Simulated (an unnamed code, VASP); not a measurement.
# TiTe2: VASP beside the unnamed code, part 2 of 3

Aim: how closely do two programs agree when they are given the same cell, functional and k mesh? The cell is taken from a series of runs on this material, whose earlier steps may have relaxed, scaled, displaced or heated it; both programs get it as it stands.

VASP 6.6.1 and the unnamed code.

So far: The starting structure; the unnamed code: zone-centre phonons, PBE, pair 1.

## Step 3: VASP: zone-centre phonons, PBE, pair 1

Level of this step: PBE, no spin polarisation; plane waves and PAW (Ti_sv, Te) (VASP).

The same cell, functional, mesh and smearing now go to VASP, with its own data sets.

Lines of VASP's logs that name or quote its potential files are left out.

INCAR reads:

```
SYSTEM = TiTe2
PREC = Accurate
ENCUT = 500
EDIFF = 1E-08
NELM = 120
ISMEAR = 1
SIGMA = 0.2
LREAL = .FALSE.
ALGO = Normal
GGA = PE
NBANDS = 18
LASPH = .TRUE.
LORBIT = 11
LWAVE = .FALSE.
LCHARG = .FALSE.
ISIF = 2
IBRION = 8
GGA_COMPAT = .FALSE.
NELMDL = -8
KPAR = 2
```

POSCAR reads:

```
TiTe2
1.0
    3.7164480252      0.0000000000      0.0000000000
   -1.8582240126      3.2510488906      0.0000000000
    0.0000000000      0.0000000000     30.4240000000
Ti Te
1 2
Direct
    0.0000000000      0.0000000000      0.3286878780
    0.3325119943      0.6650239886      0.3862195730
    0.6674880057      0.3349760114      0.2711561830
```

KPOINTS reads:

```
Automatic mesh
0
Gamma
12 12 1
0 0 0
```

The projector-augmented-wave data sets are Ti_sv and Te (PBE family, release 64).

On the command line:

```console
mpirun -np 2 vasp_std
```

Numbers of over 12 decimals in the logs are rounded to 6 here.

What it wrote:

```text
[banner, memory and clock lines left out]
running    2 mpi-ranks, on    1 nodes
 distrk:  each k-point on    1 cores,    2 groups
 distr:  one band on    1 cores,    1 groups

 POSCAR found type information on POSCAR TiTe
 POSCAR found :  2 types and       3 ions
 LDA part: xc-table for (Slater+PW92), standard interpolation
 POSCAR, INCAR and KPOINTS ok, starting setup
 FFT: planning ... GRIDC
 FFT: planning ... GRID_SOFT
 FFT: planning ... GRID
 WAVECAR not read
 entering main loop
       N       E                     dE             d eps       ncg     rms          rms(c)
DAV:   1     0.149152781345E+03    0.14915E+03   -0.99559E+03  1900   0.942E+02
DAV:   2     0.123759918926E+01   -0.14792E+03   -0.14481E+03  2068   0.221E+02
DAV:   3    -0.172976689378E+02   -0.18535E+02   -0.18431E+02  2826   0.713E+01
DAV:   4    -0.183844370323E+02   -0.10868E+01   -0.10821E+01  2136   0.170E+01
DAV:   5    -0.184965254412E+02   -0.11209E+00   -0.11204E+00  2442   0.424E+00
DAV:   6    -0.184975022605E+02   -0.97682E-03   -0.97673E-03  2182   0.521E-01
DAV:   7    -0.184975308939E+02   -0.28633E-04   -0.28633E-04  2458   0.802E-02
DAV:   8    -0.184975311235E+02   -0.22962E-06   -0.22950E-06  2172   0.805E-03    0.120E+01
DAV:   9    -0.185671052305E+02   -0.69574E-01   -0.38906E+01  1818   0.398E+01    0.159E+01
DAV:  10    -0.166756902457E+02    0.18914E+01   -0.42524E+01  1950   0.377E+01    0.635E+00
DAV:  11    -0.162754880680E+02    0.40020E+00   -0.14237E+00  1726   0.835E+00    0.268E+00
DAV:  12    -0.162014100829E+02    0.74078E-01   -0.96947E-01  2128   0.642E+00    0.152E+00
DAV:  13    -0.161928024639E+02    0.86076E-02   -0.26634E-01  1910   0.396E+00    0.848E-01
DAV:  14    -0.161858615813E+02    0.69409E-02   -0.66049E-02  1736   0.194E+00    0.293E-01
[...]
DAV:  26    -0.161853526114E+02   -0.32448E-05   -0.18203E-07  1920   0.233E-03    0.130E-03
DAV:  27    -0.161853545193E+02   -0.19078E-05   -0.30658E-08  1490   0.618E-04    0.876E-04
DAV:  28    -0.161853549590E+02   -0.43974E-06   -0.29870E-09  1522   0.298E-04    0.474E-04
DAV:  29    -0.161853553629E+02   -0.40384E-06   -0.55668E-09  1464   0.401E-04    0.197E-04
DAV:  30    -0.161853554808E+02   -0.11797E-06   -0.81631E-10  1378   0.208E-04    0.173E-04
DAV:  31    -0.161853554928E+02   -0.11975E-07    0.57555E-10  1054   0.722E-05    0.607E-05
DAV:  32    -0.161853555156E+02   -0.22811E-07    0.50572E-10  1156   0.448E-05    0.223E-05
DAV:  33    -0.161853555185E+02   -0.28558E-08    0.66232E-10   990   0.377E-05
   1 F= -.16185356E+02 E0= -.16186694E+02  d E =0.401513E-02
 Linear response reoptimize wavefunctions to high precision
DAV:   1    -0.161853555216E+02   -0.31328E-08    0.68185E-10  1160   0.210E-05
DAV:   2    -0.161853555216E+02    0.90949E-11    0.69422E-10  1002   0.786E-06
 Linear response DOF=           6
 Linear response progress:
  Degree of freedom:   1/  6
       N       E                     dE             d eps       ncg     rms          rms(c)
RMM:   1    -0.745893234122E+00   -0.74589E+00    0.10662E+01  1571   0.135E+02
RMM:   2    -0.701923815013E+00    0.43969E-01   -0.43635E-01  2657   0.507E+00    0.204E-01
RMM:   3    -0.699251538246E+00    0.26723E-02   -0.22801E-02  3054   0.108E+00    0.105E-01
RMM:   4    -0.699603827667E+00   -0.35229E-03   -0.15878E-02  3592   0.488E-01    0.383E-02
RMM:   5    -0.700785038851E+00   -0.11812E-02   -0.10676E-03  3734   0.163E-01    0.222E-02
RMM:   6    -0.701554258965E+00   -0.76922E-03   -0.28202E-04  3460   0.787E-02    0.185E-02
RMM:   7    -0.701676616095E+00   -0.12236E-03   -0.56305E-05  3451   0.417E-02    0.367E-03
RMM:   8    -0.701570112545E+00    0.10650E-03   -0.17788E-05  3944   0.194E-02    0.128E-03
RMM:   9    -0.701590560767E+00   -0.20448E-04   -0.40683E-06  3943   0.918E-03    0.555E-04
RMM:  10    -0.701599417326E+00   -0.88566E-05   -0.15171E-06  4092   0.471E-03    0.282E-04
RMM:  11    -0.701611990203E+00   -0.12573E-04   -0.19616E-06  3849   0.286E-03    0.130E-04
[...]
N       E                     dE             d eps       ncg     rms          rms(c)
RMM:   1    -0.747507480074E+00   -0.74751E+00    0.10599E+01  1565   0.135E+02
RMM:   2    -0.703422276766E+00    0.44085E-01   -0.43097E-01  2751   0.508E+00    0.205E-01
RMM:   3    -0.700642365610E+00    0.27799E-02   -0.23191E-02  3070   0.111E+00    0.105E-01
RMM:   4    -0.701034985216E+00   -0.39262E-03   -0.15774E-02  3730   0.498E-01    0.391E-02
RMM:   5    -0.702128792453E+00   -0.10938E-02   -0.10465E-03  3763   0.170E-01    0.280E-02
RMM:   6    -0.702753590470E+00   -0.62480E-03   -0.31584E-04  3466   0.849E-02    0.179E-02
RMM:   7    -0.703108604257E+00   -0.35501E-03   -0.47235E-05  3582   0.443E-02    0.447E-03
RMM:   8    -0.702947836612E+00    0.16077E-03   -0.23710E-05  4017   0.221E-02    0.173E-03
RMM:   9    -0.702983185213E+00   -0.35349E-04   -0.75784E-06  4054   0.105E-02    0.630E-04
RMM:  10    -0.702989474783E+00   -0.62896E-05   -0.44335E-06  4201   0.553E-03    0.443E-04
RMM:  11    -0.703005824937E+00   -0.16350E-04   -0.26773E-06  3851   0.332E-03    0.168E-04
RMM:  12    -0.703006021968E+00   -0.19703E-06   -0.17016E-06  4169   0.201E-03    0.112E-04
RMM:  13    -0.703003370831E+00    0.26511E-05   -0.99687E-07  4106   0.129E-03    0.858E-05
[...]
RMM:  12    -0.729863500868E+00   -0.13353E-05   -0.15142E-05  3798   0.596E-03    0.120E-04
RMM:  13    -0.729863943757E+00   -0.44289E-06   -0.12754E-05  3721   0.501E-03    0.150E-04
RMM:  14    -0.729863988971E+00   -0.45213E-07   -0.10469E-05  3918   0.419E-03    0.169E-04
[...]
RMM:  18    -0.729864099301E+00   -0.78756E-07   -0.53350E-06  4019   0.259E-03    0.165E-04
RMM:  19    -0.729864158049E+00   -0.58749E-07   -0.49338E-06  3996   0.234E-03    0.210E-04
RMM:  20    -0.729864240019E+00   -0.81970E-07   -0.39542E-06  4125   0.211E-03    0.263E-04
RMM:  21    -0.729864230056E+00    0.99630E-08   -0.32802E-06  3418   0.196E-03    0.265E-04
RMM:  22    -0.729864212078E+00    0.17978E-07   -0.27844E-06  4121   0.190E-03    0.145E-04
RMM:  23    -0.729864241422E+00   -0.29344E-07   -0.22021E-06  3758   0.162E-03    0.140E-04
RMM:  24    -0.729864243167E+00   -0.17453E-08   -0.19755E-06  3825   0.147E-03    0.140E-04
RMM:  25    -0.729864246459E+00   -0.32917E-08   -0.14796E-06  3411   0.136E-03    0.135E-04
 first order change of Fermi-energy  -0.42807E-03
 force on displaced ion       1 direction 3 :   0.000   0.134 -10.413
 Linear response progress:
  Degree of freedom:   4/  6
       N       E                     dE             d eps       ncg     rms          rms(c)
RMM:   1    -0.419281479857E-01   -0.41928E-01    0.13809E-02  6391   0.106E+00
RMM:   2    -0.406373142607E-01    0.12908E-02   -0.39707E-03  5511   0.333E-01    0.723E-02
RMM:   3    -0.408146143991E-01   -0.17730E-03   -0.71799E-04  6164   0.124E-01    0.394E-02
RMM:   4    -0.408879282762E-01   -0.73314E-04   -0.14560E-04  6708   0.505E-02    0.306E-02
RMM:   5    -0.410195574909E-01   -0.13163E-03   -0.40644E-05  5944   0.339E-02    0.443E-03
RMM:   6    -0.410144186294E-01    0.51389E-05   -0.11716E-05  6252   0.151E-02    0.399E-03
RMM:   7    -0.410119064237E-01    0.25122E-05   -0.28004E-06  6243   0.799E-03    0.199E-03
RMM:   8    -0.410097479536E-01    0.21585E-05   -0.10776E-06  6555   0.398E-03    0.434E-04
RMM:   9    -0.410099716174E-01   -0.22366E-06   -0.28619E-06  7010   0.188E-03    0.208E-04
RMM:  10    -0.410100415404E-01   -0.69923E-07    0.10454E-06  7133   0.861E-04    0.956E-05
RMM:  11    -0.410100803520E-01   -0.38812E-07   -0.76627E-07  7082   0.451E-04    0.450E-05
RMM:  12    -0.410100403758E-01    0.39976E-07    0.62231E-07  7067   0.244E-04    0.158E-05
RMM:  13    -0.410100524965E-01   -0.12121E-07   -0.31494E-07  7167   0.137E-04    0.104E-05
RMM:  14    -0.410100524553E-01    0.41164E-10    0.28400E-07  7069   0.811E-05    0.173E-06
RMM:  15    -0.410100531834E-01   -0.72804E-09   -0.61137E-08  7236   0.501E-05    0.331E-06
 first order change of Fermi-energy  -0.79119E-03
 force on displaced ion       2 direction 1 :  -2.931  -0.001   0.001
 Linear response progress:
  Degree of freedom:   5/  6
       N       E                     dE             d eps       ncg     rms          rms(c)
RMM:   1    -0.423530906505E-01   -0.42353E-01    0.12771E-02  3710   0.107E+00
RMM:   2    -0.408982889860E-01    0.14548E-02   -0.40323E-03  3220   0.332E-01    0.696E-02
RMM:   3    -0.410747456317E-01   -0.17646E-03   -0.71456E-04  3574   0.124E-01    0.382E-02
RMM:   4    -0.411517530821E-01   -0.77007E-04   -0.14087E-04  3879   0.515E-02    0.296E-02
RMM:   5    -0.412712506843E-01   -0.11950E-03   -0.37605E-05  3237   0.362E-02    0.125E-02
RMM:   6    -0.412791426144E-01   -0.78919E-05   -0.12527E-05  3334   0.250E-02    0.476E-03
RMM:   7    -0.412758251361E-01    0.33175E-05   -0.38152E-06  3875   0.104E-02    0.239E-03
RMM:   8    -0.412732348573E-01    0.25903E-05   -0.14600E-06  3966   0.433E-03    0.392E-04
RMM:   9    -0.412728276827E-01    0.40717E-06   -0.16942E-06  4145   0.189E-03    0.268E-04
RMM:  10    -0.412730526817E-01   -0.22500E-06    0.63649E-07  4067   0.909E-04    0.977E-05
RMM:  11    -0.412731198526E-01   -0.67171E-07   -0.45400E-07  4133   0.493E-04    0.435E-05
RMM:  12    -0.412730828176E-01    0.37035E-07    0.20876E-07  4149   0.268E-04    0.188E-05
RMM:  13    -0.412730876583E-01   -0.48407E-08   -0.18230E-07  4200   0.155E-04    0.117E-05
RMM:  14    -0.412730978017E-01   -0.10143E-07    0.12184E-07  4150   0.941E-05    0.505E-06
RMM:  15    -0.412731068414E-01   -0.90397E-08   -0.53400E-08  4131   0.613E-05    0.150E-06
 first order change of Fermi-energy  -0.17875E-02
 force on displaced ion       2 direction 2 :   0.000  -2.958   0.063
 Linear response progress:
  Degree of freedom:   6/  6
       N       E                     dE             d eps       ncg     rms          rms(c)
RMM:   1    -0.825779241727E-01   -0.82578E-01    0.36409E-02  3674   0.124E+00
RMM:   2    -0.809636834714E-01    0.16142E-02   -0.48214E-03  3346   0.361E-01    0.121E-01
RMM:   3    -0.811664365524E-01   -0.20275E-03   -0.93987E-04  3080   0.210E-01    0.115E-01
RMM:   4    -0.810944099887E-01    0.72027E-04   -0.43217E-04  3070   0.162E-01    0.551E-02
RMM:   5    -0.811075850697E-01   -0.13175E-04   -0.12242E-04  3314   0.692E-02    0.403E-02
RMM:   6    -0.811695083832E-01   -0.61923E-04   -0.46349E-05  3304   0.483E-02    0.965E-03
RMM:   7    -0.811653182590E-01    0.41901E-05   -0.17098E-05  3778   0.234E-02    0.574E-03
RMM:   8    -0.811652935838E-01    0.24675E-07   -0.47297E-06  3998   0.112E-02    0.323E-03
RMM:   9    -0.811649303950E-01    0.36319E-06   -0.37643E-06  3803   0.545E-03    0.145E-03
RMM:  10    -0.811660155573E-01   -0.10852E-05   -0.16528E-06  3947   0.268E-03    0.624E-04
RMM:  11    -0.811664962207E-01   -0.48066E-06    0.39241E-07  3790   0.154E-03    0.585E-04
RMM:  12    -0.811664052202E-01    0.91000E-07   -0.10246E-06  3920   0.777E-04    0.126E-04
RMM:  13    -0.811665556593E-01   -0.15044E-06   -0.74760E-07  3792   0.415E-04    0.342E-05
RMM:  14    -0.811668095521E-01   -0.25389E-06   -0.42579E-07  3641   0.281E-04    0.104E-04
RMM:  15    -0.811669265685E-01   -0.11702E-06   -0.42142E-07  3950   0.154E-04    0.498E-05
RMM:  16    -0.811670497281E-01   -0.12316E-06   -0.38136E-08  3762   0.105E-04    0.327E-05
RMM:  17    -0.811671335359E-01   -0.83808E-07   -0.67913E-08  3671   0.831E-05    0.225E-05
RMM:  18    -0.811671146683E-01    0.18868E-07   -0.10661E-07  3756   0.615E-05    0.135E-05
RMM:  19    -0.811671198000E-01   -0.51317E-08   -0.87963E-08  3902   0.432E-05    0.131E-05
 first order change of Fermi-energy   0.32213E+00
 force on displaced ion       2 direction 3 :  -0.000   0.073  -6.853
 Linear response finished
```

OUTCAR, selected parts (step 3):

```text
ion  position               nearest neighbor table
   1  0.000  0.000  0.329-   3 2.78   3 2.78   2 2.78   2 2.78   3 2.78   2 2.78
   2  0.333  0.665  0.386-   1 2.78   1 2.78   1 2.78
   3  0.667  0.335  0.271-   1 2.78   1 2.78   1 2.78

  LATTYP: Found a base centered orthorhombic cell.
 ALAT       =     3.7164480252
 B/A-ratio  =     1.7495462703
 C/A-ratio  =     8.1863111750

 Subroutine GETGRP returns: Found  4 space group operations
 (whereof  2 operations were pure point group operations)

The static configuration has the point symmetry C_1h.
 The point group associated with its full space group is C_2h.

 Found     43 irreducible k-points:

   k-points           NKPTS =     43   k-points in BZ     NKDIM =     43   number of bands    NBANDS=     18

   dimension x,y,z NGX =    28 NGY =   28 NGZ =  224
   dimension x,y,z NGXF=    56 NGYF=   56 NGZF=  448

   ENCUT  =  500.0 eV  36.75 Ry    6.06 a.u.   6.78  6.83 55.47*2*pi/ulx,y,z

   NELECT =      24.0000    total number of electrons

 k-points in reciprocal lattice and weights: Automatic mesh
   0.00000000  0.00000000  0.00000000       0.007
   0.08333333  0.00000000  0.00000000       0.028
   0.16666667  0.00000000  0.00000000       0.028
   0.25000000  0.00000000  0.00000000       0.028
   0.33333333 -0.00000000  0.00000000       0.028
   0.41666667  0.00000000  0.00000000       0.028
   0.50000000  0.00000000  0.00000000       0.014
   0.00000000  0.08333333  0.00000000       0.014
   0.08333333  0.08333333  0.00000000       0.028
[...]
0.16666667  0.41666667  0.00000000       0.014
   0.00000000  0.50000000  0.00000000       0.007

 average (electrostatic) potential at core
       1 -83.8668       2 -96.3405       3 -96.3405

  Total        0.3327398      0.0806146      0.0194376      0.0000000     -0.0003714      0.0000000
  in kB        1.4502652      0.3513634      0.0847199      0.0000000     -0.0016189      0.0000000
  external PRESSURE =       0.6287828 kB  Pullay stress =       0.0000000 kB

  energy-cutoff  :      500.00
  volume of cell :      367.59
      direct lattice vectors                 reciprocal lattice vectors
     3.716448025  0.000000000  0.000000000     0.269074125  0.153796518  0.000000000
    -1.858224013  3.251048891  0.000000000     0.000000000  0.307593036  0.000000000
     0.000000000  0.000000000 30.424000000     0.000000000  0.000000000  0.032868788

 POSITION                                       TOTAL-FORCE (eV/Angst)
 -----------------------------------------------------------------------------------
      0.00000      0.00000     10.00000         0.000000      0.000000      0.000000
      0.00000      2.16203     11.75034        -0.000000      0.000291      0.009035
      1.85822      1.08902      8.24966         0.000000     -0.000291     -0.009035
 -----------------------------------------------------------------------------------
    total drift:                                0.000000     -0.000000     -0.000038

 Eigenvectors and eigenvalues of the dynamical matrix
 ----------------------------------------------------

   1 f  =    7.945932 THz    49.925766 2PiTHz  265.047776 cm-1    32.861721 meV
             X         Y         Z           dx          dy          dz
      0.000000  0.000000 10.000000     0.000000   -0.018483    0.917441
      0.000000  2.162026 11.750344     0.000000    0.005604   -0.280978
      1.858224  1.089023  8.249656    -0.000000    0.005604   -0.280978

   2 f  =    4.835973 THz    30.385315 2PiTHz  161.310699 cm-1    19.999969 meV
             X         Y         Z           dx          dy          dz
      0.000000  0.000000 10.000000     0.000000   -0.916848   -0.018470
      0.000000  2.162026 11.750344    -0.000000    0.281945    0.005624
      1.858224  1.089023  8.249656    -0.000000    0.281945    0.005624

   3 f  =    4.774207 THz    29.997229 2PiTHz  159.250413 cm-1    19.744526 meV
             X         Y         Z           dx          dy          dz
      0.000000  0.000000 10.000000    -0.918213   -0.000000   -0.000000
      0.000000  2.162026 11.750344     0.280076    0.000000    0.000000
      1.858224  1.089023  8.249656     0.280076    0.000000   -0.000000

   4 f  =    4.035365 THz    25.354948 2PiTHz  134.605295 cm-1    16.688922 meV
             X         Y         Z           dx          dy          dz
      0.000000  0.000000 10.000000    -0.000000   -0.000000    0.000000
      0.000000  2.162026 11.750344     0.000000    0.011028   -0.707021
      1.858224  1.089023  8.249656    -0.000000   -0.011028    0.707021

   5 f  =    2.766095 THz    17.379887 2PiTHz   92.266993 cm-1    11.439644 meV
             X         Y         Z           dx          dy          dz
      0.000000  0.000000 10.000000     0.000000    0.000000    0.000000
      0.000000  2.162026 11.750344    -0.707107   -0.000000    0.000000
      1.858224  1.089023  8.249656     0.707107    0.000000    0.000000

   6 f  =    2.758237 THz    17.330513 2PiTHz   92.004878 cm-1    11.407146 meV
             X         Y         Z           dx          dy          dz
      0.000000  0.000000 10.000000    -0.000000   -0.000000   -0.000000
      0.000000  2.162026 11.750344    -0.000000    0.707021    0.011028
      1.858224  1.089023  8.249656     0.000000   -0.707021   -0.011028

   7 f/i=    0.000171 THz     0.001073 2PiTHz    0.005695 cm-1     0.000706 meV
             X         Y         Z           dx          dy          dz
      0.000000  0.000000 10.000000    -0.000000   -0.012471   -0.397249
      0.000000  2.162026 11.750344    -0.000000   -0.020352   -0.648540
      1.858224  1.089023  8.249656    -0.000000   -0.020352   -0.648540

   8 f/i=    0.007123 THz     0.044753 2PiTHz    0.237584 cm-1     0.029457 meV
             X         Y         Z           dx          dy          dz
      0.000000  0.000000 10.000000     0.000000   -0.398614    0.012371
      0.000000  2.162026 11.750344     0.000000   -0.648122    0.020382
      1.858224  1.089023  8.249656     0.000000   -0.648122    0.020382

   9 f/i=    0.007161 THz     0.044996 2PiTHz    0.238878 cm-1     0.029617 meV
             X         Y         Z           dx          dy          dz
      0.000000  0.000000 10.000000     0.396088    0.000000   -0.000000
      0.000000  2.162026 11.750344     0.649274    0.000000   -0.000000
      1.858224  1.089023  8.249656     0.649274    0.000000   -0.000000

 ELASTIC MODULI CONTR FROM IONIC RELAXATION (kBar)
 Direction    XX          YY          ZZ          XY          YZ          ZX
 --------------------------------------------------------------------------------
 XX         -62.4340    -42.4080   -109.7607      0.0000     33.4210     -0.0000
 YY         -42.4080    -58.2021   -105.9415     -0.0000    -30.7710      0.0000
 ZZ        -109.7607   -105.9415   -226.4747     -0.0000      1.6625      0.0000
 XY           0.0000     -0.0000     -0.0000    -14.1014     -0.0000     35.7540
 YZ          33.4210    -30.7710      1.6625     -0.0000   -115.1554      0.0000
 ZX          -0.0000      0.0000      0.0000     35.7540      0.0000    -90.6537
 --------------------------------------------------------------------------------
```

## Step 4: Comparison

Known differences besides the potentials themselves: the unnamed code cuts the interaction across the vacuum, VASP repeats the sheet without a dipole correction; the data sets hold 44 valence electrons in the unnamed code (on its PAW soft_1 files) and 24 in VASP; the cutoff is 420 eV in the unnamed code and 500 eV in VASP. Total energies have different zeros and are not compared.

Both answers:

| quantity | unnamed code | VASP | difference |
| --- | --- | --- | --- |
| optical mode 1 (cm⁻¹) | 92.1 | 92.0 | +0.06 % |
| optical mode 2 (cm⁻¹) | 92.2 | 92.3 | -0.13 % |
| optical mode 3 (cm⁻¹) | 134.6 | 134.6 | +0.03 % |
| optical mode 4 (cm⁻¹) | 158.3 | 159.3 | -0.61 % |
| optical mode 5 (cm⁻¹) | 160.6 | 161.3 | -0.45 % |
| optical mode 6 (cm⁻¹) | 264.8 | 265.0 | -0.10 % |

Modes are paired by rising frequency, not by their patterns, so a pair may set unlike modes beside each other; they are those without the splitting of longitudinal modes. Where the cell holds vacuum, a pressure given here is an average over it and none of the material.

[end of part 2 of 3]

[Lines on the potential files, build, host, timing and source positions are cut from VASP's logs without a mark.]

[Logs are printed without paths, hosts, clocks, repeated set-up lines and the standing remarks that a program may print on its own settings, such as how far it seeks lower states.]

[Hosts, paths, dates, database ids (printed as entryN), source tags and the programs' standing remarks are cut or masked in the printed files.]

[VASP runs that did not converge can be left out without a line of their own.]
